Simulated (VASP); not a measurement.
Calculation: PBEsol GGA, VASP's PBE PAW potentials (set 64) (plane waves; VASP 6.6.1).

The input files of a VASP run:

### INCAR
```
SYSTEM = ZnS
PREC = Accurate; ENCUT = 300; LREAL = F
LASPH = T
EDIFF = 1E-01; NELM = 100; ALGO = Normal
LMAXMIX = 4
ISMEAR = 0; SIGMA = 0.01
GGA = PS
ISIF = 2
LWAVE = F; LCHARG = F
```

**KPOINTS**
```
Automatic mesh
0
gamma
5 5 5
0.5 0.5 0.5
```

**POSCAR**
```
ZnS
3.8909680
  0.0000000000   0.7071068176   0.7071068176
  0.7071068176   0.0000000000   0.7071068176
  0.7071068176   0.7071068176   0.0000000000
Zn S
1 1
Cartesian
  0.0000000000   0.0000000000   0.0000000000
  0.3535534088   0.3535534088   0.3535534088
```

POTCAR, in this order: Zn S (PBE.64 set). Program: vasp_std.

Output

File OSZICAR:
```
       N       E                     dE             d eps       ncg     rms          rms(c)
DAV:   1     0.661438124782E+02    0.66144E+02   -0.67855E+03   502   0.108E+03
DAV:   2    -0.405215255457E+01   -0.70196E+02   -0.66442E+02   559   0.218E+02
DAV:   3    -0.788981596558E+01   -0.38377E+01   -0.38265E+01   599   0.558E+01
DAV:   4    -0.792839209908E+01   -0.38576E-01   -0.38571E-01   554   0.603E+00
DAV:   5    -0.792887861450E+01   -0.48652E-03   -0.48650E-03   297   0.701E-01    0.624E+00
DAV:   6    -0.754869614359E+01    0.38018E+00   -0.97740E-01   701   0.360E+01    0.490E+00
DAV:   7    -0.753329383024E+01    0.15402E-01   -0.28232E-01   479   0.516E+00
   1 F= -.75332938E+01 E0= -.75332938E+01  d E =-.754547E-13
```

**OUTCAR**
```
------------------------ aborting loop because EDIFF is reached ----------------------------------------
  FORCE on cell =-STRESS in cart. coord.  units (eV):
  Direction    XX          YY          ZZ          XY          YZ          ZX
  --------------------------------------------------------------------------------------
  Total       -0.4467859     -0.4467859     -0.4467859      0.0000000      0.0000000      0.0000000
  in kB      -17.1850981    -17.1850981    -17.1850981      0.0000000      0.0000000      0.0000000
  external PRESSURE =     -17.1850981 kB  Pullay stress =       0.0000000 kB
  volume of cell :       41.65
      direct lattice vectors                 reciprocal lattice vectors
     0.000000000  2.751330000  2.751330000    -0.181730290  0.181730290  0.181730290
     2.751330000  0.000000000  2.751330000     0.181730290 -0.181730290  0.181730290
     2.751330000  2.751330000  0.000000000     0.181730290  0.181730290 -0.181730290
  FREE ENERGIE OF THE ION-ELECTRON SYSTEM (eV)
  ---------------------------------------------------
  free  energy   TOTEN  =        -7.5332938302 eV

  energy  without entropy=       -7.5332938302  energy(sigma->0) =       -7.53329383
```
(Selected blocks of OUTCAR.)

The loose EDIFF stopped the SCF loop while the energy was still changing, so the energy and pressure printed here aren't converged, although the log says that EDIFF is reached. At this cut-off the stress also carries a Pulay error, which pulls relaxed volumes low.

The structure comes from a computed database's ZnS entry; how it stands against other phases isn't given here. The cell was not relaxed at this level. The run is one of a series of settings (EDIFF = 1E-01 against the base run), some of them coarse on purpose.
